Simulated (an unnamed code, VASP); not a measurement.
# TaS2 (1T-TaS2 monolayer): VASP beside the unnamed code, part 2 of 2

One calculation is typed for both programs; each brings its own data sets. How far apart do they land? Of the first pair: The structure shown is the start of the unnamed-code relaxation below; VASP solves that cell, so the two are compared at the walk's first step.

VASP 6.6.1 and the unnamed code.

So far: Set-up; the unnamed code: relaxation, PBEsol with D3(BJ).

## Step 3: VASP: single point, PBEsol with D3(BJ), start cell, pair 1

Level of this step: PBEsol with D3(BJ), zero-moment start; plane waves and PAW (S, Ta_pv) (VASP).

The same cell, functional, mesh and smearing now go to VASP, with its own data sets.

Lines of VASP's logs that name or quote its potential files are left out.

File INCAR:

```
SYSTEM = TaS2
PREC = Accurate
ENCUT = 400
EDIFF = 1E-06
NELM = 200
ISMEAR = -1
SIGMA = 0.05
LREAL = .FALSE.
ALGO = Normal
GGA = PS
IVDW = 12
NBANDS = 19
ISPIN = 2
MAGMOM = 0 0 -0
LASPH = .TRUE.
LMAXMIX = 4
LORBIT = 11
LWAVE = .FALSE.
LCHARG = .FALSE.
ISIF = 2
LDIPOL = .TRUE.
IDIPOL = 3
DIPOL = 0.5 0.5 0.5
LVHAR = .TRUE.
GGA_COMPAT = .FALSE.
NELMDL = -8
```

File POSCAR:

```
TaS2
1.0
    3.3400000000      0.0000000000      0.0000000000
   -1.6700000000      2.8925250000      0.0000000000
    0.0000000000      0.0000000000     37.9879600000
S Ta
2 1
Direct
    0.6666666667      0.3333333333      0.4540912436
    0.3333333333      0.6666666667      0.5459087564
    0.0000000000      0.0000000000      0.5000000000
```

File KPOINTS:

```
Automatic mesh
0
Gamma
12 12 1
0 0 0
```

The projector-augmented-wave data sets are S and Ta_pv (PBE family, release 64).

The run is started by

```
> mpirun -np 1 vasp_std
```

Numbers of over 12 decimals in the logs are rounded to 6 here.

Output:

```text
[banner, memory and clock lines left out]
running    1 mpi-ranks, on    1 nodes
 distrk:  each k-point on    1 cores,    1 groups
 distr:  one band on    1 cores,    1 groups

 POSCAR found type information on POSCAR S Ta
 POSCAR found :  2 types and       3 ions
|                                                                             |
|               ----> ADVICE to this user running VASP <----                  |
|                                                                             |
|     You enforced a specific xc type in the INCAR file but a different       |
|     [... a line on the potential file left out ...]
|     I HOPE YOU KNOW WHAT YOU ARE DOING!                                     |
|                                                                             |

 LDA part: xc-table for (Slater+PW92), standard interpolation
 POSCAR, INCAR and KPOINTS ok, starting setup
 FFT: planning ... GRIDC
 FFT: planning ... GRID_SOFT
 FFT: planning ... GRID
 WAVECAR not read
 entering main loop
       N       E                     dE             d eps       ncg     rms          rms(c)
DAV:   1     0.113406355846E+03    0.11341E+03   -0.85375E+03  1844   0.672E+02
DAV:   2    -0.111018887187E+02   -0.12451E+03   -0.11992E+03  2052   0.156E+02
DAV:   3    -0.254231545906E+02   -0.14321E+02   -0.14195E+02  2096   0.524E+01
DAV:   4    -0.256409268261E+02   -0.21777E+00   -0.21700E+00  2088   0.783E+00
DAV:   5    -0.256461052781E+02   -0.51785E-02   -0.51750E-02  1998   0.116E+00
DAV:   6    -0.256463186749E+02   -0.21340E-03   -0.21339E-03  2006   0.226E-01
DAV:   7    -0.256463285519E+02   -0.98770E-05   -0.98768E-05  2053   0.462E-02
DAV:   8    -0.256463290597E+02   -0.50780E-06   -0.50793E-06  1881   0.102E-02    0.156E+01
DAV:   9    -0.241639792390E+02    0.14823E+01   -0.92295E+00  1619   0.150E+01    0.830E+00
DAV:  10    -0.240548913991E+02    0.10909E+00   -0.35192E+00  1639   0.782E+00    0.347E+00
DAV:  11    -0.238721852892E+02    0.18271E+00   -0.94791E-01  1788   0.474E+00    0.802E-01
DAV:  12    -0.238722036660E+02   -0.18377E-04   -0.32727E-02  1770   0.102E+00    0.477E-01
DAV:  13    -0.238699459520E+02    0.22577E-02   -0.89563E-03  1794   0.548E-01    0.109E-01
DAV:  14    -0.238696853558E+02    0.26060E-03   -0.86809E-04  1877   0.175E-01    0.896E-02
[...]
DAV:  22    -0.238699202610E+02   -0.24735E-04   -0.13865E-06  1634   0.480E-03    0.498E-03
DAV:  23    -0.238699343317E+02   -0.14071E-04   -0.77945E-07  1600   0.361E-03    0.295E-03
DAV:  24    -0.238699454548E+02   -0.11123E-04   -0.23602E-07  1516   0.181E-03    0.211E-03
DAV:  25    -0.238699513231E+02   -0.58683E-05   -0.14836E-07  1548   0.156E-03    0.192E-03
DAV:  26    -0.238699544532E+02   -0.31301E-05   -0.85546E-08  1406   0.129E-03    0.107E-03
DAV:  27    -0.238699565452E+02   -0.20921E-05   -0.31868E-08  1428   0.599E-04    0.390E-04
DAV:  28    -0.238699580544E+02   -0.15091E-05   -0.22950E-08  1363   0.407E-04    0.184E-04
DAV:  29    -0.238699585673E+02   -0.51298E-06   -0.54866E-09  1155   0.203E-04
   1 F= -.24539220E+02 E0= -.24530323E+02  d E =-.177938E-01  mag=     0.0000
```

Parts of OUTCAR (step 3):

```text
ion  position               nearest neighbor table
   1  0.667  0.333  0.454-   3 2.60   3 2.60   3 2.60
   2  0.333  0.667  0.546-   3 2.60   3 2.60   3 2.60
   3  0.000  0.000  0.500-   1 2.60   2 2.60   1 2.60   2 2.60   1 2.60   2 2.60

  LATTYP: Found a hexagonal cell.
 ALAT       =     3.3400000000
 C/A-ratio  =    11.3736407186

 Subroutine GETGRP returns: Found 12 space group operations
 (whereof 12 operations were pure point group operations)

The static configuration has the point symmetry D_3d.

 Found     19 irreducible k-points:

   k-points           NKPTS =     19   k-points in BZ     NKDIM =     19   number of bands    NBANDS=     19

   dimension x,y,z NGX =    24 NGY =   24 NGZ =  250
   dimension x,y,z NGXF=    48 NGYF=   48 NGZF=  500

   ENCUT  =  400.0 eV  29.40 Ry    5.42 a.u.   5.45  5.45 61.95*2*pi/ulx,y,z

   NELECT =      23.0000    total number of electrons

 k-points in reciprocal lattice and weights: Automatic mesh
   0.00000000  0.00000000  0.00000000       0.007
   0.08333333 -0.00000000  0.00000000       0.042
   0.16666667 -0.00000000  0.00000000       0.042
   0.25000000 -0.00000000  0.00000000       0.042
   0.33333333 -0.00000000  0.00000000       0.042
   0.41666667  0.00000000  0.00000000       0.042
   0.50000000 -0.00000000  0.00000000       0.021
   0.08333333  0.08333333  0.00000000       0.042
   0.16666667  0.08333333  0.00000000       0.083
[...]
0.33333333  0.25000000  0.00000000       0.083
   0.33333333  0.33333333  0.00000000       0.014

 dipolmoment           0.000000      0.000000     -0.000000 electrons x Angstroem

 average (electrostatic) potential at core
       1 -95.2367       2 -95.2367       3 -47.1387

 E-fermi :  -3.6861

 spin component 1
 k-point     1 :       0.0000    0.0000    0.0000
  band No.  band energies     occupation
    ...
      8      -6.1318      1.00000
      9      -6.1318      1.00000
     10      -3.7914      0.89147
     11      -3.7162      0.64614
     12      -3.7162      0.64614
     13      -3.0526      0.00000
     14      -3.0526      0.00000
     15      -0.1912      0.00000
     16      -0.1912      0.00000
     17       0.7255      0.00000
    ...

 k-point     2 :       0.0833   -0.0000    0.0000
  band No.  band energies     occupation
    ...
      7      -6.7836      1.00000
      8      -6.0888      1.00000
      9      -5.7814      1.00000
     10      -4.5489      1.00000
     11      -4.0863      0.99967
     12      -3.6648      0.39488
     13      -2.8666      0.00000
     14      -2.7042      0.00000
     15      -0.4190      0.00000
     16      -0.1805      0.00000
    ...

 k-point     3 :       0.1667   -0.0000    0.0000
  band No.  band energies     occupation
    ...
      8      -6.0161      1.00000
      9      -5.9031      1.00000
     10      -5.5516      1.00000
     11      -4.5594      1.00000
     12      -3.7817      0.87110
     13      -2.6998      0.00000
     14      -2.2544      0.00000
     15      -0.6217      0.00000
     16      -0.1079      0.00000
     17       1.5789      0.00000
    ...

 k-point     4 :       0.2500   -0.0000    0.0000
  band No.  band energies     occupation
    ...
      8      -7.1017      1.00000
      9      -6.0553      1.00000
     10      -5.7850      1.00000
     11      -4.8221      1.00000
     12      -4.1615      0.99993
     13      -2.3567      0.00000
     14      -1.8529      0.00000
     15      -0.3626      0.00000
     16       0.0389      0.00000
     17       1.9979      0.00000
    ...

 k-point     5 :       0.3333   -0.0000    0.0000
  band No.  band energies     occupation
    ...
      8      -7.5719      1.00000
      9      -6.2309      1.00000
     10      -6.1719      1.00000
     11      -4.8797      1.00000
     12      -4.5445      1.00000
     13      -1.7547      0.00000
     14      -1.4055      0.00000
     15       0.1841      0.00000
     16       0.2266      0.00000
     17       1.5379      0.00000
    ...

 k-point     6 :       0.4167    0.0000    0.0000
  band No.  band energies     occupation
    ...
      8      -7.4965      1.00000
      9      -6.3969      1.00000
     10      -6.3108      1.00000
     11      -4.8801      1.00000
     12      -4.7805      1.00000
     13      -0.9791      0.00000
     14      -0.9533      0.00000
     15       0.2728      0.00000
     16       0.6548      0.00000
     17       1.3117      0.00000
    ...

 Edisp (eV)   -0.66926

  Total      -4.57987    -4.57987    -9.84942    -0.00000     0.00000     0.00000
  in kB     -19.99373   -19.99373   -42.99834    -0.00000     0.00000     0.00000
  external pressure =      -27.66 kB  Pullay stress =        0.00 kB

  energy-cutoff  :      400.00
  volume of cell :      367.00
      direct lattice vectors                 reciprocal lattice vectors
     3.340000000  0.000000000  0.000000000     0.299401198  0.172859353  0.000000000
    -1.670000000  2.892525000  0.000000000     0.000000000  0.345718706  0.000000000
     0.000000000  0.000000000 37.987960000     0.000000000  0.000000000  0.026324130

 POSITION                                       TOTAL-FORCE (eV/Angst)
 -----------------------------------------------------------------------------------
      1.67000      0.96417     17.25000         0.000000      0.000000      2.817725
     -0.00000      1.92835     20.73796        -0.000000     -0.000000     -2.817725
      0.00000      0.00000     18.99398         0.000000      0.000000     -0.000000
 -----------------------------------------------------------------------------------
    total drift:                               -0.000000     -0.000000     -0.000000

  FREE ENERGIE OF THE ION-ELECTRON SYSTEM (eV)
  ---------------------------------------------------
  free  energy   TOTEN  =       -24.5392198311 eV

  energy  without entropy=      -24.5214260458  energy(sigma->0) =      -24.53032294

 vacuum level on the upper side and lower side of the slab         1.666         1.666

 total charge
# of ion       s       p       d       tot
------------------------------------------
    1        1.357   2.271   0.000   3.627
    2        1.357   2.271   0.000   3.627
    3        0.277   6.162   2.164   8.603
--------------------------------------------------
tot          2.991  10.703   2.164  15.858

 magnetization (x)
# of ion       s       p       d       tot
------------------------------------------
    1       -0.000  -0.000   0.000  -0.000
    2       -0.000  -0.000   0.000  -0.000
    3        0.000   0.000   0.000   0.000
--------------------------------------------------
tot         -0.000  -0.000   0.000   0.000

[... 4 further parts left out ...]
```

This run allows spin, but its moments start at zero, where symmetry between the spins tends to hold them. Its electron count is odd, so without a moment it is a metal by construction.

## Step 4: Differences

Known differences besides the potentials themselves: the unnamed code cuts the interaction across the vacuum, VASP repeats the sheet with a dipole correction (LDIPOL); the data sets hold 25 valence electrons in the unnamed code (on its default PAW (the set named soft_2) files) and 23 in VASP; the cutoff is 420 eV in the unnamed code and 400 eV in VASP; the unnamed code makes its cores anew for this functional, VASP keeps those of its PBE data sets. Total energies have different zeros and are not compared.

Forces (eV/Å; atoms numbered as in POSCAR):

```csv
atom,"unnamed code x, y, z","VASP x, y, z"
S1,"0.000, 0.000, 2.828","0.000, 0.000, 2.818"
S2,"0.000, 0.000, -2.828","0.000, 0.000, -2.818"
Ta3,"0.000, 0.000, 0.000","0.000, 0.000, 0.000"
```

The forces differ by 4.8 meV/Å r.m.s., which is 0.4 % of the r.m.s. force of 1.328 eV/Å (both taken over all components). Moments aren't recorded for both runs of this pair, so they may hold unlike magnetic states. Where the cell holds vacuum, a pressure given here is an average over it and none of the material.

## Step 5: unnamed code: relaxation, PBEsol with D3(BJ)

This run makes the geometry at which the two programs are then compared.

The structure compared here is the end of the unnamed-code relaxation.

This is the run of step 2 again, met here at its other cell.

## Step 6: VASP: single point, PBEsol with D3(BJ), relaxed cell, pair 2

The same cell, functional, mesh and smearing now go to VASP, with its own data sets.

INCAR is that of step 3.

File POSCAR:

```
TaS2
1.0
    3.3008467622      0.0000000000      0.0000000000
   -1.6504233811      2.8586171501      0.0000000000
    0.0000000000      0.0000000000     37.9879602423
S Ta
2 1
Direct
    0.6666666667      0.3333333333      0.4594307888
    0.3333333333      0.6666666667      0.5405692112
    0.0000000000      0.0000000000      0.5000000000
```

KPOINTS is that of step 3.

The run is started by

```
> mpirun -np 1 vasp_std
```

Output:

```text
[banner, memory and clock lines left out]
running    1 mpi-ranks, on    1 nodes
[...]
[... a notice as in an earlier step ...]

 LDA part: xc-table for (Slater+PW92), standard interpolation
 POSCAR, INCAR and KPOINTS ok, starting setup
[...]
entering main loop
       N       E                     dE             d eps       ncg     rms          rms(c)
DAV:   1     0.120718964863E+03    0.12072E+03   -0.86360E+03  1868   0.675E+02
DAV:   2    -0.110194372711E+02   -0.13174E+03   -0.12448E+03  2001   0.159E+02
DAV:   3    -0.257550609245E+02   -0.14736E+02   -0.14670E+02  2079   0.540E+01
DAV:   4    -0.259673982505E+02   -0.21234E+00   -0.21177E+00  2181   0.784E+00
[...]
DAV:  26    -0.245151529473E+02   -0.33604E-05   -0.46504E-08  1587   0.560E-04    0.192E-04
DAV:  27    -0.245151548130E+02   -0.18657E-05   -0.26488E-08  1456   0.427E-04    0.334E-04
DAV:  28    -0.245151553448E+02   -0.53171E-06   -0.29547E-09  1493   0.201E-04
   1 F= -.25220207E+02 E0= -.25213979E+02  d E =-.124563E-01  mag=     0.0000
```

OUTCAR, selected parts (step 6):

```text
 Edisp (eV)   -0.70505

  Total       0.02920     0.02920     0.04433    -0.00000     0.00000     0.00000
  in kB       0.13053     0.13053     0.19816    -0.00000     0.00000     0.00000
  external pressure =        0.15 kB  Pullay stress =        0.00 kB

 POSITION                                       TOTAL-FORCE (eV/Angst)
 -----------------------------------------------------------------------------------
      1.65042      0.95287     17.45284        -0.000000     -0.000000     -0.021676
     -0.00000      1.90574     20.53512         0.000000      0.000000      0.021676
      0.00000      0.00000     18.99398         0.000000      0.000000      0.000000
 -----------------------------------------------------------------------------------
    total drift:                               -0.000000      0.000000     -0.000000

  FREE ENERGIE OF THE ION-ELECTRON SYSTEM (eV)
  ---------------------------------------------------
  free  energy   TOTEN  =       -25.2202069024 eV

  energy  without entropy=      -25.2077506067  energy(sigma->0) =      -25.21397875

 magnetization (x)
# of ion       s       p       d       tot
------------------------------------------
    1        0.000  -0.000   0.000  -0.000
    2        0.000  -0.000   0.000  -0.000
    3        0.000  -0.000   0.000   0.000
--------------------------------------------------
tot          0.000  -0.000   0.000   0.000

[... 1 part as in an earlier step ...]

[... 2 further parts left out ...]
[key lines of the parts left out:]
E-fermi :  -3.3567
```

## Step 7: Differences

What differs besides the data sets and the points named for the pairs above, as far as they apply: the data sets hold 25 valence electrons in the unnamed code (on its default PAW (the set named soft_2) files) and 23 in VASP. Total energies have different zeros and are not compared.

The largest component of a force difference here is 24 meV/Å. Where the cell holds vacuum, a pressure given here is an average over it and none of the material.

## Step 8: Summary of results

```
r.m.s. force difference (single point, PBEsol with D3(BJ), start cell, pair 1)   : 0.36 % of the r.m.s. force
r.m.s. force difference (single point, PBEsol with D3(BJ), relaxed cell, pair 2) : 11 meV/Å
```

**Reading.** The r.m.s. force difference is 11 meV/Å (single point, PBEsol with D3(BJ), relaxed cell, pair 2), within the 12 meV/Å picked in this series as the mark of a large difference. The data sets hold unlike numbers of valence electrons (25 in the unnamed code and 23 in VASP), so part of the differences may come from the potentials. Such differences can come from data sets, numerical settings and the points named under the comparisons, not from the functional's error against experiment.

[Lines on the potential files, build, host, timing and source positions are cut from VASP's logs without a mark.]

[Logs are printed without paths, hosts, clocks, repeated set-up lines and the standing remarks that a program may print on its own settings, such as how far it seeks lower states.]

[Hosts, paths, dates, database ids (printed as entryN), source tags and the programs' standing remarks are cut or masked in the printed files.]

[VASP runs that did not converge can be left out without a line of their own.]
